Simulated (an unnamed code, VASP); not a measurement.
## Cross-check of SiC (wurtzite SiC, size series) between VASP and the unnamed code

Aim: how closely do two programs agree when they are given the same cell, functional and k mesh? The cell is taken from a series of runs on this material, whose earlier steps may have relaxed, scaled, displaced or heated it; both programs get it as it stands.

Program: the unnamed code. Level of theory: plane waves, with VASP 6.6.1 beside it; PBE. Results are calculated unless marked as measured.

## Step 1: The structure

The structure is hexagonal, space group P6_3mc (No. 186). The conventional cell has a = 3.076 Å, b = 3.076 Å, c = 5.048 Å, α = 90.00°, β = 90.00°, γ = 120.00°. Nearest to Si lie 4 C at 1.88 to 1.89 Å. Nearest to C lie 4 Si at 1.88 to 1.89 Å. As first built, before any earlier steps moved the atoms or strained the cell (in the runner's words): wurtzite SiC (a = 3.076 A, c = 5.048 A), 3 x 3 x 1 conventional cells; ideal positions. Farther neighbours are not listed.

## Step 2: VASP: single point, PBE

With cell and atoms fixed, the geometry can't cause a difference; cores, projectors, grids and the points listed under the comparison can.

Lines of VASP's logs that name or quote its potential files are left out.

The input, INCAR:

```
SYSTEM = SiC
PREC = Accurate
ENCUT = 520
EDIFF = 1E-06
NELM = 120
ISMEAR = 0
SIGMA = 0.01
LREAL = Auto
ALGO = Normal
GGA = PE
NBANDS = 100
LORBIT = 11
LWAVE = .FALSE.
LCHARG = .FALSE.
ISIF = 2
LASPH = .TRUE.
GGA_COMPAT = .FALSE.
EFERMI = MIDGAP
```

The input, POSCAR:

```
SiC
1.0
    9.2280000000      0.0000000000      0.0000000000
   -4.6140000000      7.9916820000      0.0000000000
    0.0000000000      0.0000000000      5.0480000000
Si C
18 18
Direct
    0.0000001111      0.0000002222      0.0000000000
    0.1111112222      0.2222224444      0.5000000000
    0.0000001111      0.3333335556      0.0000000000
    0.1111112222      0.5555557778      0.5000000000
    0.0000001111      0.6666668889      0.0000000000
    0.1111112222      0.8888891111      0.5000000000
    0.3333334444      0.0000002222      0.0000000000
    0.4444445556      0.2222224444      0.5000000000
    0.3333334444      0.3333335556      0.0000000000
    0.4444445556      0.5555557778      0.5000000000
    0.3333334444      0.6666668889      0.0000000000
    0.4444445556      0.8888891111      0.5000000000
    0.6666667778      0.0000002222      0.0000000000
    0.7777778889      0.2222224444      0.5000000000
    0.6666667778      0.3333335556      0.0000000000
    0.7777778889      0.5555557778      0.5000000000
    0.6666667778      0.6666668889      0.0000000000
    0.7777778889      0.8888891111      0.5000000000
    0.1111112222      0.2222224444      0.1250000000
    0.0000001111      0.0000002222      0.6250000000
    0.1111112222      0.5555557778      0.1250000000
    0.0000001111      0.3333335556      0.6250000000
    0.1111112222      0.8888891111      0.1250000000
    0.0000001111      0.6666668889      0.6250000000
    0.4444445556      0.2222224444      0.1250000000
    0.3333334444      0.0000002222      0.6250000000
    0.4444445556      0.5555557778      0.1250000000
    0.3333334444      0.3333335556      0.6250000000
    0.4444445556      0.8888891111      0.1250000000
    0.3333334444      0.6666668889      0.6250000000
    0.7777778889      0.2222224444      0.1250000000
    0.6666667778      0.0000002222      0.6250000000
    0.7777778889      0.5555557778      0.1250000000
    0.6666667778      0.3333335556      0.6250000000
    0.7777778889      0.8888891111      0.1250000000
    0.6666667778      0.6666668889      0.6250000000
```

The input, KPOINTS:

```
Automatic mesh
0
Gamma
1 1 1
0 0 0
```

Potentials, in the order of the species: Si and C (PBE family, release 64).

Started as:

```bash
mpirun -np 4 vasp_gam
```

The program printed:

```text
[banner, memory and clock lines left out]
running    4 mpi-ranks, on    1 nodes
[...]
LDA part: xc-table for (Slater+PW92), standard interpolation
 POSCAR, INCAR and KPOINTS ok, starting setup
[...]
entering main loop
       N       E                     dE             d eps       ncg     rms          rms(c)
DAV:   1     0.847769122055E+03    0.84777E+03   -0.75192E+04   200   0.138E+03
DAV:   2    -0.223097171588E+03   -0.10709E+04   -0.10089E+04   268   0.274E+02
DAV:   3    -0.303276406694E+03   -0.80179E+02   -0.79331E+02   248   0.753E+01
DAV:   4    -0.305037229577E+03   -0.17608E+01   -0.17551E+01   248   0.122E+01
[...]
DAV:  12    -0.269989226565E+03   -0.76684E-05   -0.38228E-05   232   0.163E-02    0.962E-03
DAV:  13    -0.269989232475E+03   -0.59096E-05   -0.43686E-06   240   0.599E-03    0.739E-03
DAV:  14    -0.269989232053E+03    0.42241E-06   -0.11061E-07   136   0.106E-03
   1 F= -.26998923E+03 E0= -.26998923E+03  d E =0.000000E+00
```

From OUTCAR (step 2):

```text
  Total       25.0117221     25.0117194    -21.8611745     -0.0000000      0.0000000      0.0000000
  in kB      107.6438073    107.6437959    -94.0846877     -0.0000000      0.0000000      0.0000000
  external PRESSURE =      40.4009718 kB  Pullay stress =       0.0000000 kB

 POSITION                                       TOTAL-FORCE (eV/Angst)
 -----------------------------------------------------------------------------------
      0.00000      0.00000      0.00000         0.000000      0.000000      0.656500
      0.00000      1.77593      2.52400         0.000000     -0.000000      0.656500
     -1.53800      2.66390      0.00000         0.000000      0.000000      0.656500
     -1.53800      4.43983      2.52400        -0.000000     -0.000000      0.656500
     -3.07600      5.32779      0.00000        -0.000000      0.000000      0.656500
     -3.07600      7.10372      2.52400        -0.000000      0.000000      0.656500
      3.07600      0.00000      0.00000         0.000000      0.000000      0.656500
      3.07600      1.77593      2.52400        -0.000000      0.000000      0.656500
      1.53800      2.66390      0.00000        -0.000000      0.000000      0.656500
      1.53800      4.43983      2.52400        -0.000000     -0.000000      0.656500
     -0.00000      5.32779      0.00000         0.000000      0.000000      0.656500
      0.00000      7.10372      2.52400        -0.000000     -0.000000      0.656500
      6.15200      0.00000      0.00000         0.000000     -0.000000      0.656500
      6.15200      1.77593      2.52400        -0.000000     -0.000000      0.656500
[...]
-----------------------------------------------------------------------------------
    total drift:                               -0.000000     -0.005075     -0.009287

  FREE ENERGIE OF THE ION-ELECTRON SYSTEM (eV)
  ---------------------------------------------------
  free  energy   TOTEN  =      -269.9892320526 eV

  energy  without entropy=     -269.9892320526  energy(sigma->0) =     -269.98923205

[... 3 further parts left out ...]
[key lines of the parts left out:]
E-fermi :   9.4436
```

The run ends at a pressure of 4.04 GPa, with forces up to 0.66 eV/Å.

## Step 3: unnamed code: single point, PBE

The unnamed code runs on its PAW soft_1 files.

The same cell, functional and mesh now go to the unnamed code, which takes its cutoff from its data sets.

The input, input.yaml:

```yaml
crystal:
  lattice:
    - [9.228, 0.0, 0.0]
    - [-4.614, 7.9916824261228, 0.0]
    - [0.0, 0.0, 5.048]
  atoms:
    - { symbol: Si, position: [0.0, 0.0, 0.0] }
    - { symbol: C, position: [0.11111111111111108, 0.22222222222222218, 0.125] }
    - { symbol: Si, position: [0.11111111111111108, 0.22222222222222218, 0.4999999999999999] }
    - { symbol: C, position: [0.0, 0.0, 0.6250000000000001] }
    - { symbol: Si, position: [-4.506663431330728e-17, 0.33333333333333326, 0.0] }
    - { symbol: C, position: [0.11111111111111106, 0.5555555555555555, 0.125] }
    - { symbol: Si, position: [0.11111111111111106, 0.5555555555555555, 0.4999999999999999] }
    - { symbol: C, position: [-4.506663431330728e-17, 0.33333333333333326, 0.6250000000000001] }
    - { symbol: Si, position: [-9.013326862661456e-17, 0.6666666666666665, 0.0] }
    - { symbol: C, position: [0.11111111111111102, 0.8888888888888887, 0.125] }
    - { symbol: Si, position: [0.11111111111111102, 0.8888888888888887, 0.4999999999999999] }
    - { symbol: C, position: [-9.013326862661456e-17, 0.6666666666666665, 0.6250000000000001] }
    - { symbol: Si, position: [0.3333333333333333, 0.0, 0.0] }
    - { symbol: C, position: [0.4444444444444444, 0.22222222222222218, 0.125] }
    - { symbol: Si, position: [0.4444444444444444, 0.22222222222222218, 0.4999999999999999] }
    - { symbol: C, position: [0.3333333333333333, 0.0, 0.6250000000000001] }
    - { symbol: Si, position: [0.3333333333333333, 0.33333333333333326, 0.0] }
    - { symbol: C, position: [0.4444444444444444, 0.5555555555555555, 0.125] }
    - { symbol: Si, position: [0.4444444444444444, 0.5555555555555555, 0.4999999999999999] }
    - { symbol: C, position: [0.3333333333333333, 0.33333333333333326, 0.6250000000000001] }
    - { symbol: Si, position: [0.33333333333333326, 0.6666666666666665, 0.0] }
    - { symbol: C, position: [0.4444444444444444, 0.8888888888888887, 0.125] }
    - { symbol: Si, position: [0.4444444444444444, 0.8888888888888887, 0.4999999999999999] }
    - { symbol: C, position: [0.33333333333333326, 0.6666666666666665, 0.6250000000000001] }
    - { symbol: Si, position: [0.6666666666666666, 0.0, 0.0] }
    - { symbol: C, position: [0.7777777777777778, 0.22222222222222218, 0.125] }
    - { symbol: Si, position: [0.7777777777777778, 0.22222222222222218, 0.4999999999999999] }
    - { symbol: C, position: [0.6666666666666666, 0.0, 0.6250000000000001] }
    - { symbol: Si, position: [0.6666666666666666, 0.33333333333333326, 0.0] }
    - { symbol: C, position: [0.7777777777777777, 0.5555555555555555, 0.125] }
    - { symbol: Si, position: [0.7777777777777777, 0.5555555555555555, 0.4999999999999999] }
    - { symbol: C, position: [0.6666666666666666, 0.33333333333333326, 0.6250000000000001] }
    - { symbol: Si, position: [0.6666666666666666, 0.6666666666666665, 0.0] }
    - { symbol: C, position: [0.7777777777777777, 0.8888888888888887, 0.125] }
    - { symbol: Si, position: [0.7777777777777777, 0.8888888888888887, 0.4999999999999999] }
    - { symbol: C, position: [0.6666666666666666, 0.6666666666666665, 0.6250000000000001] }
kpoints:
  mp_grid:
    grid: [1, 1, 1]
hamiltonian:
  xc: pbe
  pseudopotentials:
    kind: paw
    xc_functional: pbe
    paw:
      folder: "./paw"
scf:
  occupations:
    method: fixed
output:
  forces: true
  eigenvalues: true
```

Started as:

```bash
python sizes.py
```

This run, without the script's others, took 0.66 s on 8 threads of Arm Neoverse V2, shared host.

## Step 4: Side by side

Known differences besides the potentials themselves: fixed occupations in the unnamed code, narrow Gaussian smearing in VASP; the unnamed code takes its cutoff from its data sets, VASP runs at 520 eV. Total energies have different zeros and are not compared.

The two programs side by side:

```tsv
quantity	unnamed code	VASP	difference
gap on the k mesh (eV)	2.179	2.173	+0.006
```

Forces on 7 of the 36 atoms, those with the largest forces and the largest differences (eV/Å; atoms numbered as in POSCAR):

```tsv
atom	unnamed code x, y, z	VASP x, y, z
Si1	0.000, 0.000, 0.656	0.000, 0.000, 0.656
Si2	0.000, 0.000, 0.656	0.000, 0.000, 0.656
Si3	0.000, 0.000, 0.656	0.000, 0.000, 0.656
Si4	0.000, 0.000, 0.656	0.000, 0.000, 0.656
Si5	0.000, 0.000, 0.656	0.000, 0.000, 0.656
Si6	0.000, 0.000, 0.656	0.000, 0.000, 0.656
Si7	0.000, 0.000, 0.656	0.000, 0.000, 0.656
```

The forces differ by 0.5 meV/Å r.m.s., which is 0.1 % of the r.m.s. force of 0.379 eV/Å (both taken over all components). A gap on the mesh is an upper bound, since the band edges may lie between its points.

## Step 5: Outcome

* r.m.s. force difference (single point, PBE): 0.14 % of the r.m.s. force

In words: The r.m.s. force difference is 0.14 % of the r.m.s. force (single point, PBE), within the 3 % picked in this series as the mark of a large difference. How closely two codes agree says nothing of how well the functional describes the real material.

[Lines on the potential files, build, host, timing and source positions are cut from VASP's logs without a mark.]

[Logs are printed without paths, hosts, clocks, repeated set-up lines and the standing remarks that a program may print on its own settings, such as how far it seeks lower states.]

[Hosts, paths, dates, database ids (printed as entryN), source tags and the programs' standing remarks are cut or masked in the printed files.]

[VASP runs that did not converge can be left out without a line of their own.]
